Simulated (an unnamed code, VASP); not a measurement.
## Ni (100) in two plane-wave programs

Wanted: the spread between two codes on one cell, functional and k mesh. The cell is taken from a series of runs on this material, whose earlier steps may have relaxed, scaled, displaced or heated it; both programs get it as it stands.

Calculated with the unnamed code; plane waves, with VASP 6.6.1 beside it; PBE.

### 1. The structure

The cell holds 9 atoms: 9 Ni. Cell: a = 2.489 Å, b = 2.489 Å, c = 30.080 Å, α = 90.0°, β = 90.0°, γ = 90.0°. Vacuum lies along c.

### 2. The unnamed code: single point, PBE

The unnamed code runs on its default PAW (the set named soft_2) files.

A single point takes one fixed geometry, so differences don't come from the geometry; what else differs is listed under the comparison.

Contents of input.yaml:

```yaml
crystal:
  lattice:
    - [2.4890158698, 0.0, 0.0]
    - [0.0, 2.4890158698, 0.0]
    - [0.0, 0.0, 30.08]
  atoms:
    - { symbol: Ni, position: [0.0, 0.0, 0.2659574468], spin: 0.7 }
    - { symbol: Ni, position: [0.5, 0.5, 0.3244680851], spin: 0.7 }
    - { symbol: Ni, position: [0.0, 0.0, 0.3829787234], spin: 0.7 }
    - { symbol: Ni, position: [0.5, 0.5, 0.4414893617], spin: 0.7 }
    - { symbol: Ni, position: [0.0, 0.0, 0.5000011052], spin: 0.7 }
    - { symbol: Ni, position: [0.5, 0.5, 0.5584935275], spin: 0.7 }
    - { symbol: Ni, position: [0.0, 0.0, 0.6170426098], spin: 0.7 }
    - { symbol: Ni, position: [0.5, 0.5, 0.6760305984], spin: 0.7 }
    - { symbol: Ni, position: [0.0, 0.0, 0.7323713691], spin: 0.7 }
magnetization:
  spin_polarized: true
kpoints:
  mp_grid: { grid: [13, 13, 1] }
hamiltonian:
  xc: pbe
scf:
  occupations: { method: fermi_dirac, width: 0.1 }
efield:
  axis: 3
  dipole_correction: true
  ramp_width: 0.05
output:
  forces: true
  write_potential: true
  write_density: true
  volumetric_format: npy
```

On the command line:

```console
dft run input.yaml --threads 4 --pin off --max-ram 8192MiB --backend cpu --events-out ev --progress --plain --runs-dir out
```

Numbers of over 12 decimals in the logs are rounded to 6 here.

The log of the run:

```text
Engine: dft, aarch64-unknown-linux-gnu
Pseudopotentials: kind: paw
Pseudopotential: Ni, paw, valence charge 18, recommended cutoff 420 eV (normal), Ni.paw
Functional definition: PBE
  parameter kappa = 0.804
  parameter beta = 0.066725
  exchange = pbe_x(kappa = kappa, mu = beta*pi^2/3)
  correlation = pbe_c(beta = beta)
Crystal: 9 atoms, lattice volume = 186.352 Å³
Basis set: ecut = 420 eV, 3613 PW (Γ), exchange–correlation on 36×36×432 points (8 copies of the dense FFT grid, shifted against one another)
Bands: 101, of which v1, the nominal top of the filled ones, is band 81 counted from 1 (80 counted from 0)
Symmetry: 8 space group operations
k-points: 28 of 169
Non-local potential: Ni, projectors of the file, l = 0: 3, l = 1: 2, l = 2: 3, l = 3: 1
PAW form: soft (Blöchl's): semilocal exchange-correlation on the pseudo side does not see the compensation charge
PAW one-centre angular grid: Ni, 590 points (default); XC on 64 Gauss nodes
Initial density: superposition of atomic densities (neutral atoms: chi_scale 0, normalization atom)
Starting moments: Σ|m| = 6.3 μB on 9 of 9 sites
Initial wavefunctions: pseudopotential atomic-orbital guess
Functional: x = pbe(κ = 0.804, μ = 0.219515), c = pbe(β = 0.066725)
SCF iter   1: F=—  HF=-52548.143963 eV  |F-HF|=—  |Δ(HF+E_count)|=         —  Δρ=4.92e-2 (↑2.20e-2 ↓4.92e-2)  dr2=9.77e0  dr2_m=1.56e0  M=7.422 μB ∫|m|=7.800 μB  β_m=1.00  ethr=3.10e-3  p=0.000 e·Å  D=2.13e-6 V/Å  ΔV_dip=-0.00 eV  dr2_dipole=6.23e-4  V_vac-E_F(+/−)=7.26/7.26 eV  ⟨swp⟩=7.6  Hψ=24187  notcnv=0  defer=199
Mixer restart at iter 1: flushing history
efield: sawtooth ramp at fractional position 0.9742 (placed from the atoms, in the widest stretch of the axis that holds none; the zero of the levels goes with the place), width 0.0500; the density the first Hamiltonian is built on has a dipole p = 0.000 e·Å; the dipole correction subtracts the counter field D = 2.13e-6 V/Å, which shifts the + side's vacuum level by -0.00 eV against the − side's; the planar-averaged density in the ramp window peaks in size at 8.8e-6 e/Å³
preconditioner: auto → LDOS  [metal: Δε(μ)=0.006 eV  Ē_g=7.599 eV  σ=0.100 eV  W_gap=0.01  n_scr=60 (ndim 8)  ℏωp=25.8 eV  f_vac=0.437  D(μ)=16.26/eV (n_scr^D=222)]
spin=Collinear: LDOS preconditioning applied to the charge; magnetization (m = ρ↑ − ρ↓) channel mixes plain (no charge-response kernel on spin).
SCF iter   2: F=—  HF=-52548.356700 eV  |F-HF|=—  |Δ(HF+E_count)|=   2.13e-1  Δρ=1.53e-2 (↑1.35e-2 ↓1.53e-2)  dr2=1.30e0  dr2_m=3.16e-2  M=6.961 μB ∫|m|=7.646 μB  β_m=0.30  ethr=3.10e-3  p=-0.001 e·Å  D=-1.07e-3 V/Å  ΔV_dip=0.03 eV  dr2_dipole=1.76e-3  V_vac-E_F(+/−)=6.28/6.25 eV  ⟨swp⟩=2.4  Hψ=9467  notcnv=0  defer=322
density mixer auto → msr1: a metal under ldos (density of states about μ 3.69 of a free-electron gas's, 60 screened modes)
SCF iter   3: F=—  HF=-52551.416394 eV  |F-HF|=—  |Δ(HF+E_count)|=    3.06e0  Δρ=1.10e-2 (↑6.41e-3 ↓1.10e-2)  dr2=3.40e-1  dr2_m=4.59e-2  M=6.762 μB ∫|m|=7.477 μB  β_m=0.49  ethr=8.05e-4  p=-0.001 e·Å  D=-7.49e-4 V/Å  ΔV_dip=0.02 eV  dr2_dipole=2.25e-3  V_vac-E_F(+/−)=5.87/5.85 eV  ⟨swp⟩=2.3  Hψ=8752  notcnv=0  defer=333
SCF iter   4: F=—  HF=-52554.926915 eV  |F-HF|=—  |Δ(HF+E_count)|=    3.51e0  Δρ=1.35e-2 (↑5.07e-3 ↓1.35e-2)  dr2=3.32e-1  dr2_m=6.49e-2  M=6.229 μB ∫|m|=7.013 μB  β_m=0.63  ethr=2.10e-4  p=-0.000 e·Å  D=-4.58e-5 V/Å  ΔV_dip=0.00 eV  dr2_dipole=4.08e-4  V_vac-E_F(+/−)=5.29/5.29 eV  ⟨swp⟩=2.4  Hψ=10689  notcnv=0  defer=368
SCF iter   5: F=—  HF=-52555.897129 eV  |F-HF|=—  |Δ(HF+E_count)|=   9.70e-1  Δρ=5.71e-3 (↑4.48e-3 ↓5.71e-3)  dr2=1.27e-1  dr2_m=4.97e-3  M=5.981 μB ∫|m|=6.755 μB  β_m=0.76  ethr=2.05e-4  p=-0.000 e·Å  D=-2.26e-4 V/Å  ΔV_dip=0.01 eV  dr2_dipole=2.31e-8  V_vac-E_F(+/−)=5.11/5.10 eV  ⟨swp⟩=2.2  Hψ=9029  notcnv=0  defer=378
SCF iter   6: F=—  HF=-52556.021596 eV  |F-HF|=—  |Δ(HF+E_count)|=   1.24e-1  Δρ=5.25e-3 (↑4.11e-3 ↓5.25e-3)  dr2=9.74e-2  dr2_m=1.08e-3  M=5.919 μB ∫|m|=6.707 μB  β_m=0.64  ethr=7.83e-5  p=0.000 e·Å  D=4.54e-4 V/Å  ΔV_dip=-0.01 eV  dr2_dipole=1.40e-5  V_vac-E_F(+/−)=4.99/5.01 eV  ⟨swp⟩=2.4  Hψ=11610  notcnv=0  defer=409
SCF iter   7: F=—  HF=-52555.997041 eV  |F-HF|=—  |Δ(HF+E_count)|=   2.46e-2  Δρ=2.04e-3 (↑8.32e-4 ↓2.04e-3)  dr2=1.07e-2  dr2_m=1.00e-3  M=5.894 μB ∫|m|=6.691 μB  β_m=0.55  ethr=6.02e-5  p=0.000 e·Å  D=3.57e-4 V/Å  ΔV_dip=-0.01 eV  dr2_dipole=6.12e-5  V_vac-E_F(+/−)=4.97/4.98 eV  ⟨swp⟩=2.5  Hψ=10726  notcnv=0  defer=409
SCF iter   8: F=—  HF=-52555.995572 eV  |F-HF|=—  |Δ(HF+E_count)|=   1.47e-3  Δρ=4.26e-4 (↑2.82e-4 ↓4.26e-4)  dr2=3.91e-4  dr2_m=1.38e-4  M=5.885 μB ∫|m|=6.687 μB  β_m=0.75  ethr=6.61e-6  p=0.000 e·Å  D=9.57e-5 V/Å  ΔV_dip=-0.00 eV  dr2_dipole=3.28e-8  V_vac-E_F(+/−)=4.92/4.92 eV  ⟨swp⟩=2.5  Hψ=9181  notcnv=0  defer=409
[...]
SCF iter  16: F=-52555.996146 eV  HF=-52555.996146 eV  |F-HF|=5.98e-8  |Δ(HF+E_count)|=   3.46e-9  Δρ=2.55e-6 (↑9.91e-7 ↓2.55e-6)  dr2=5.09e-8  dr2_m=1.80e-9  M=5.890 μB ∫|m|=6.696 μB  ethr=2.75e-11  p=0.000 e·Å  D=7.34e-5 V/Å  ΔV_dip=-0.00 eV  dr2_dipole=1.31e-8  V_vac-E_F(+/−)=4.90/4.90 eV  ⟨swp⟩=17.4  Hψ=49674  notcnv=0
SCF 1 converged in 16 iterations: F = -52555.996146 eV  dr2 = 5.09e-8
  greatest PAW one-centre occupation: 1.001 electrons in one spin orbital (limit 2), on the Ni atom at site 0 (counted from 0), in its partial waves of l = 1
WARN: The output density's exchange-correlation potential varies sharply where the density is thin. Do not read a vacuum level from v_tot or v_xc, or from such a field of the output density. On a cell that repeats whose density bears no net charge and no dipole along the vacuum's axis use v_es (v_loc + v_h of the components); under efield.dipole_correction with no amplitude use v_es + v_field, which holds any externa [...]
SCF converged after 16 iterations
Magnetization: 5.8904 μB (83.9452 up, 78.0548 down)
Absolute magnetization: 6.7024 μB (∫|ρ↑−ρ↓|, with the PAW one-centre terms)
Spin contamination: 0.0742 ħ² per cell (⟨S²⟩ above its minimum at these occupations)
Per-site moments (μB) at R_I (Å): [(0.766886, 1.026719), (0.686854, 1.026719), (0.675958, 1.026719), (0.659062, 1.026719), (0.665106, 1.026559), (0.659216, 1.026559), (0.673131, 1.026719), (0.688581, 1.007861), (0.762606, 1.007861)]
Free energy (F): -52555.996146 eV
Harris-Foulkes:  -52555.996146 eV  (|F-HF|=5.98e-8)
Internal energy: -52555.506323 eV  (E = F + TS)
E sigma→0 (E₀):  -52555.751235 eV
Entropy (-TS):   -0.489823 eV (-54.425 meV/atom)
Fermi energy:    7.278036 eV
Dipole field:    D = -0.000086 V/Å  (p = -0.000089 e·Å, saw-weighted, corrected)
Work function:   Φ+ = 4.9005 eV   Φ− = 4.8979 eV
Levels:          The Fermi level and band energies are counted from a zero that moves with the ramp; work functions are not
--- Per-component energies (eV) ---
  E_band       = -4309.155001
  E_kinetic    = 2536.209836
  E_local      = -467293.031322  (includes V_loc(G=0)·N_el)
  E_nonlocal   = 5728.672301
  E_hartree    = 230218.051386
  E_xc         = -759.257463
  E_vxc        = -978.707703  (∫ρ·V_xc dr)
  E_paw        = -14673.785531  (= ΣΔE_a)
  E_vpaw       = -4738.305704  (= ΣTr[D̂ρ^β])
  E_aug_tail   = 0.005022  (compensation charges beyond the density's cutoff)
  E_efield     = 0.000000  (sawtooth field / dipole correction)
  E_vefield    = 0.000296  (∫n·V_field dr)
  E_ewald      = 191687.629448
  E_smearing   = -0.489823  (= −TS)
  E_closure    = -0.000000  (closes the sum)
  Σ components = -52555.996146   (vs F -52555.996146, Δ=0.00e0)
--- Forces (eV/Å), atoms counted from 1 ---
  atom   1  Ni    -0.00000000     0.00000000     0.31783574
  atom   2  Ni     0.00000000     0.00000000    -0.35661084
  atom   3  Ni     0.00000000     0.00000000     0.02513335
  atom   4  Ni    -0.00000000     0.00000000     0.01422863
  atom   5  Ni    -0.00000000     0.00000000    -0.00189511
  atom   6  Ni    -0.00000000     0.00000000     0.00271642
  atom   7  Ni     0.00000000     0.00000000     0.00067745
  atom   8  Ni     0.00000000     0.00000000    -0.01477622
  atom   9  Ni     0.00000000     0.00000000     0.01271708
  max |Σ_I F_I| component: 2.65e-5 eV/Å
--- Band table (eV; the first three rows and the last of 56) ---
  k-point 0 ↑: bands = [... 77 lower, 6.4130, 6.4568, 6.4568, 6.5389, 6.6306, 6.6607, 6.6607, 6.6871, ... 16 higher]
  k-point 1 ↑: bands = [... 77 lower, 6.3692, 6.3746, 6.4375, 6.4985, 6.5496, 6.5796, 6.6531, 6.6693, ... 16 higher]
  k-point 2 ↑: bands = [... 77 lower, 6.1732, 6.3414, 6.3522, 6.4873, 6.5245, 6.6255, 6.6920, 6.7111, ... 16 higher]
  k-point 27 ↓: bands = [... 77 lower, 7.6425, 7.6579, 7.8576, 7.8927, 9.6122, 10.2558, 10.5130, 11.1215, ... 16 higher]
```

It took 2.2 min on 4 threads of Arm Neoverse N1, shared host; peak memory 1.2 GiB.

Reading the cycles: dr2 is the Hartree energy of the density residual (eV), the measure of convergence; HF is the Harris–Foulkes estimate of the energy, which meets the free energy F at convergence.

[end of part 1 of 2]

[Lines on the potential files, build, host, timing and source positions are cut from VASP's logs without a mark.]

[Logs are printed without paths, hosts, clocks, repeated set-up lines and the standing remarks that a program may print on its own settings, such as how far it seeks lower states.]

[Hosts, paths, dates, database ids (printed as entryN), source tags and the programs' standing remarks are cut or masked in the printed files.]

[VASP runs that did not converge can be left out without a line of their own.]
